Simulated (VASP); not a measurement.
# SnI3 (Fm-3m) in VASP: relaxation of cell and atoms with PBE

Aim: the relaxation of cell and atoms of SnI3 with PBE.

Everything below comes from runs of VASP 6.6.1. Logs are shortened: lines on timing, memory, paths and dates and some standing lists are left out, and cuts for length are marked.

## (1) The cell of the first run

The structure is cubic, space group Fm-3m (No. 225). Conventional cell: a = 9.550 Å, b = 9.550 Å, c = 9.550 Å, α = 90.00°, β = 90.00°, γ = 90.00°. Sn (site symmetry m-3m) has 14 I at 4.14 to 4.78 Å within 5.4 Å. Within 5.4 Å of I (site symmetry m-3m) lie 8 I at 4.14 Å and 6 Sn at 4.78 Å. Within 5.4 Å of I (site symmetry -43m) lie 4 Sn at 4.14 Å and 10 I at 4.14 to 4.78 Å.

## (2) Relaxation of cell and atoms, PBE

INCAR

```
SYSTEM = SnI3
  PREC = Accurate
  ENCUT = 500
  EDIFF = 1E-7
  ISMEAR = 1
  SIGMA = 0.1
  LREAL = .False.
  LASPH = .True.
  NELM = 120
  ALGO = Normal
  ISIF = 3
  LWAVE = .False.
  LCHARG = .False.
  GGA = PE
  IBRION = 2
  NSW = 50
  EDIFFG = -0.01
  GGA_COMPAT = .False.
  NELMIN = 4
```

KPOINTS

```
Automatic mesh
0
Gamma
  5 5 5
  0 0 0
```

POSCAR

```
SnI3
1.0
    0.0000000000      4.7750000000      4.7750000000
    4.7750000000      0.0000000000      4.7750000000
    4.7750000000      4.7750000000      0.0000000000
Sn I
1 3
Direct
    0.0000000000      0.0000000000      0.0000000000
    0.5000000000      0.5000000000      0.5000000000
    0.2500000000      0.2500000000      0.2500000000
    0.7500000000      0.7500000000      0.7500000000
```

Potentials or basis: VASP PAW PBE potentials, release 64 (Sn_d, I).

On the command line:

```bash
> cat potpaw_PBE.64/Sn_d/POTCAR potpaw_PBE.64/I/POTCAR > POTCAR
> mpirun -np 1 vasp_std > vasp.out
```

OUTCAR:

```text
SYSTEM = SnI3
   PREC = Accurate
   ENCUT = 500
   EDIFF = 1E-7
   ISMEAR = 1
   LREAL = .False.
   LASPH = .True.
   NELM = 120
   ISIF = 3
   GGA = PE
   IBRION = 2
   NSW = 50
   EDIFFG = -0.01
   NELMIN = 4

 ion  position               nearest neighbor table
   1  0.000  0.000  0.000-
   2  0.500  0.500  0.500-
   3  0.250  0.250  0.250-
   4  0.750  0.750  0.750-

  LATTYP: Found a face centered cubic cell.
 ALAT       =     9.5500000000

  Lattice vectors:

 A1 = (   0.0000000000,   4.7750000000,   4.7750000000)
 A2 = (   4.7750000000,   0.0000000000,   4.7750000000)
 A3 = (   4.7750000000,   4.7750000000,   0.0000000000)

Analysis of symmetry for initial positions (statically):
=====================================================================
 Subroutine PRICEL returns:
 Original cell was already a primitive cell.

 Routine SETGRP: Setting up the symmetry group for a
 face centered cubic supercell.

 Subroutine GETGRP returns: Found 48 space group operations
 (whereof 48 operations were pure point group operations)
 out of a pool of 48 trial point group operations.

The static configuration has the point symmetry O_h .

Analysis of symmetry for dynamics (positions and initial velocities):
=====================================================================
 Subroutine PRICEL returns:
 Original cell was already a primitive cell.

 Routine SETGRP: Setting up the symmetry group for a
 face centered cubic supercell.

 Subroutine GETGRP returns: Found 48 space group operations
 (whereof 48 operations were pure point group operations)
 out of a pool of 48 trial point group operations.

The dynamic configuration has the point symmetry O_h .

 Subroutine INISYM returns: Found 48 space group operations
 (whereof 48 operations are pure point group operations),
 and found     1 'primitive' translations

----------------------------------------------------------------------------------------

                                     Primitive cell

  volume of cell :     217.7460

  direct lattice vectors                    reciprocal lattice vectors
     0.000000000  4.775000000  4.775000000    -0.104712042  0.104712042  0.104712042
     4.775000000  0.000000000  4.775000000     0.104712042 -0.104712042  0.104712042
     4.775000000  4.775000000  0.000000000     0.104712042  0.104712042 -0.104712042

  length of vectors
     6.752869760  6.752869760  6.752869760     0.181366577  0.181366577  0.181366577

  position of ions in fractional coordinates (direct lattice)
     0.000000000  0.000000000  0.000000000
     0.500000000  0.500000000  0.500000000
     0.250000000  0.250000000  0.250000000
     0.750000000  0.750000000  0.750000000

  ion indices of the primitive-cell ions
   primitive index   ion index
                 1           1
                 2           2
                 3           3
                 4           4

----------------------------------------------------------------------------------------

 KPOINTS: Automatic mesh

Automatic generation of k-mesh.
 Grid dimensions read from file:
 generate k-points for:    5    5    5

 Generating k-lattice:

  Cartesian coordinates                     Fractional coordinates (reciprocal lattice)
    -0.020942408  0.020942408  0.020942408     0.200000000  0.000000000  0.000000000
     0.020942408 -0.020942408  0.020942408     0.000000000  0.200000000  0.000000000
     0.020942408  0.020942408 -0.020942408     0.000000000  0.000000000  0.200000000

  Length of vectors
     0.036273315  0.036273315  0.036273315

  Shift w.r.t. Gamma in fractional coordinates (k-lattice)
     0.000000000  0.000000000  0.000000000

 Subroutine IBZKPT returns following result:
 ===========================================

 Found     10 irreducible k-points:

 Following reciprocal coordinates:
            Coordinates               Weight
  0.000000  0.000000  0.000000      1.000000
  0.200000  0.000000  0.000000      8.000000
  0.400000  0.000000  0.000000      8.000000
  0.200000  0.200000  0.000000      6.000000
  0.400000  0.200000  0.000000     24.000000
 -0.400000  0.200000  0.000000     24.000000
 -0.200000  0.200000  0.000000     12.000000
  0.400000  0.400000  0.000000      6.000000
 -0.400000  0.400000  0.000000     12.000000
 -0.400000  0.400000  0.200000     24.000000
   k-points           NKPTS =     10   k-points in BZ     NKDIM =     10   number of bands    NBANDS=     21
   number of dos      NEDOS =    301   number of ions     NIONS =      4
   total plane-waves  NPLWV = 125000
   dimension x,y,z NGX =    50 NGY =   50 NGZ =   50
   dimension x,y,z NGXF=   100 NGYF=  100 NGZF=  100
   ions per type =               1   3
   NGX,Y,Z   is equivalent  to a cutoff of  12.31, 12.31, 12.31 a.u.
   NGXF,Y,Z  is equivalent  to a cutoff of  24.62, 24.62, 24.62 a.u.
 SYSTEM =  SnI3
   PREC   = accura    normal or accurate (medium, high low for compatibility)
   ISTART =      0    job   : 0-new  1-cont  2-samecut
   ICHARG =      2    charge: 1-file 2-atom 10-const
   ISPIN  =      1    spin polarized calculation?
   LNONCOLLINEAR =      F non collinear calculations
   LSORBIT =      F    spin-orbit coupling
   LASPH  =      T    aspherical Exc in radial PAW
   ENCUT  =  500.0 eV  36.75 Ry    6.06 a.u.  12.31 12.31 12.31*2*pi/ulx,y,z
   NELM   =    120;   NELMIN=  4; NELMDL= -5     # of ELM steps
   EDIFF  = 0.1E-06   stopping-criterion for ELM
   LREAL  =      F    real-space projection
   EDIFFG = -.1E-01   stopping-criterion for IOM
   NSW    =     50    number of steps for IOM
   IBRION =      2    ionic relax: 0-MD 1-quasi-New 2-CG
   NFREE  =      1    steps in history (QN), initial steepest desc. (CG)
   ISIF   =      3    stress and relaxation
   ISYM   =      2    0-nonsym 1-usesym 2-fastsym
   POTIM  = 0.5000    time-step for ionic-motion
   TEBEG  =    0.0;   TEEND  =   0.0 temperature during run
   PSTRESS=    0.0 pullay stress
   NELECT =      35.0000    total number of electrons
   NUPDOWN=      -1.0000    fix difference up-down
   EMIN   =  10.00;   EMAX   =-10.00  energy-range for DOS
   EFERMI =   0.00;   METHOD = LEGACY
   ISMEAR =     1;   SIGMA  =   0.10  broadening in eV -4-tet -1-fermi 0-gaus
   EFERMI_NEDOS =   21; number of points for ismear=-14 and -15
   IALGO  =     38    algorithm
   IMIX   =      4    mixing-type and parameters
     AMIX     =   0.40;   BMIX     =  1.00
     AMIX_MAG =   1.60;   BMIX_MAG =  1.00
  volume/ion in A,a.u.               =      54.44       367.36
  Fermi-wavevector in a.u.,A,eV,Ry     =   0.890118  1.682079 10.780027  0.792310
  Thomas-Fermi vector in A             =   2.011767
   LORBIT       =      0    0 simple, 1 ext, 2 COOP (PROOUT), +10 PAW based schemes
   GGA     = PE    functional components
   LHFCALC =     F    Hartree Fock is set to
   AEXX    =    0.0000 exact exchange contribution
   IVDW    =     0    specifies the selected vdW correction
   LEPSILON=     F    determine dielectric tensor
   LRPA    =     F    only Hartree local field effects (RPA)
 conjugate gradient relaxation of ions
 non-spin polarized calculation
 Methfessel and Paxton  Order N= 1 SIGMA  =   0.10
  energy-cutoff  :      500.00
  volume of cell :      217.75
 maximum number of plane-waves:      5577
 NGX is ok and might be reduce to    50
   NGX = 25   NGY = 25   NGZ = 25

--------------------------------------- Ionic step        1  -------------------------------------------

 number of electron      34.9999991 magnetization

 Free energy of the ion-electron system (eV)
  ---------------------------------------------------
  ext. energy  EPLUGINS =         0.00000000
  ---------------------------------------------------
  free energy    TOTEN  =        -6.70286911 eV

  energy without entropy =       -6.68261857  energy(sigma->0) =       -6.69611893

------------------------ aborting loop because EDIFF is reached ----------------------------------------

  FORCE on cell =-STRESS in cart. coord.  units (eV):
  Direction    XX          YY          ZZ          XY          YZ          ZX
  --------------------------------------------------------------------------------------
  -------------------------------------------------------------------------------------
  Total       -5.1653981     -5.1653981     -5.1653981     -0.0000000      0.0000000     -0.0000000
  in kB      -38.0070580    -38.0070580    -38.0070580     -0.0000000      0.0000000     -0.0000000
  external PRESSURE =     -38.0070580 kB  Pullay stress =       0.0000000 kB
[... 61 lines left out ...]
  energy  without entropy=       -7.5849781943  energy(sigma->0) =       -7.59897241

--------------------------------------- Ionic step        3  -------------------------------------------

 number of electron      35.0000003 magnetization

 E-fermi :  10.7861     XC(G=0): -11.0879

 val. band max:       10.7554161353   @ k =   0.4000   0.0000   0.0000
 cond. band min:      10.8833731316   @ k =  -0.4000   0.4000   0.2000
 fundamental gap:      0.1279569963
 Fermi energy:        10.7861095222

 k-point     1 :       0.0000    0.0000    0.0000
  band No.  band energies     occupation
      1     -10.9342      2.00000
      2     -10.9342      2.00000
      3     -10.9342      2.00000
      4     -10.9227      2.00000
      5     -10.9227      2.00000
      6      -5.6724      2.00000
[... 264 lines left out ...]
  energy  without entropy=       -5.3115200564  energy(sigma->0) =       -5.30939448

--------------------------------------- Ionic step        4  -------------------------------------------

 number of electron      35.0000000 magnetization

 E-fermi :   3.3150     XC(G=0):  -8.5107

 val. band max:        3.3149629504   @ k =   0.4000   0.4000   0.0000
 cond. band min:       3.4161465956   @ k =  -0.4000   0.4000   0.0000
 fundamental gap:      0.1011836452
 Fermi energy:         3.3150452548

 k-point     1 :       0.0000    0.0000    0.0000
  band No.  band energies     occupation
      1     -18.7482      2.00000
      2     -18.7482      2.00000
      3     -18.7446      2.00000
      4     -18.7446      2.00000
      5     -18.7446      2.00000
      6      -9.0585      2.00000
[... 340 lines left out ...]
  energy  without entropy=       -8.1559900171  energy(sigma->0) =       -8.17050065

--------------------------------------- Ionic step        7  -------------------------------------------

 number of electron      34.9999999 magnetization

 Free energy of the ion-electron system (eV)
  ---------------------------------------------------
  ext. energy  EPLUGINS =         0.00000000
  ---------------------------------------------------
  free energy    TOTEN  =        -8.17925349 eV

  energy without entropy =       -8.15818071  energy(sigma->0) =       -8.17222923

 E-fermi :   4.8012     XC(G=0):  -9.1268

 val. band max:        4.7851778549   @ k =  -0.4000   0.4000   0.2000
 cond. band min:       4.8111813224   @ k =  -0.4000   0.4000   0.2000
 fundamental gap:      0.0260034674
 Fermi energy:         4.8012095705

 k-point     1 :       0.0000    0.0000    0.0000
  band No.  band energies     occupation
      1     -17.0237      2.00000
      2     -17.0237      2.00000
      3     -17.0207      2.00000
      4     -17.0207      2.00000
      5     -17.0207      2.00000
      6      -8.2839      2.00000
[... 260 lines left out ...]
  FREE ENERGIE OF THE ION-ELECTRON SYSTEM (eV)
  ---------------------------------------------------
  free  energy   TOTEN  =        -8.1792534890 eV

  energy  without entropy=       -8.1581807131  energy(sigma->0) =       -8.17222923

 reached required accuracy - stopping structural energy minimisation
```

Wall time 12 min (1 thread of Intel Xeon 8259CL, shared host); peak memory 0.39 GiB.

Results:

```
Free energy                           : -8.1793 eV
Relaxed volume                        : 34.81 Å³/atom
Relaxed cell                          : a = 5.818 Å, b = 5.818 Å, c = 5.818 Å, α = 60.00°, β = 60.00°, γ = 60.00°
Space group after relaxing (to 0.1 Å) : Fm-3m (No. 225)
Pressure after relaxing               : 0.0 GPa
Band gap on the k mesh                : zero (an odd number of electrons rules out a gap without spin polarisation)
```

Final structure:
```
Sn I
1.0
     0.00000    4.11394    4.11394
     4.11394    0.00000    4.11394
     4.11394    4.11394    0.00000
Sn I
1 3
Cartesian
  0.0000 0.0000 0.0000
  4.1139 4.1139 4.1139
  2.0570 2.0570 2.0570
  6.1709 6.1709 6.1709
```

Caveat: the volume moved by over 15 % at a fixed basis, so the end points are rough; spin-orbit coupling is left out, which moves the levels of the heavy elements; an odd number of electrons without spin polarisation forces a metal; a magnetic or distorted state may lie lower.

The gap in the log of VASP goes by the Fermi energy; the results here count the filled bands.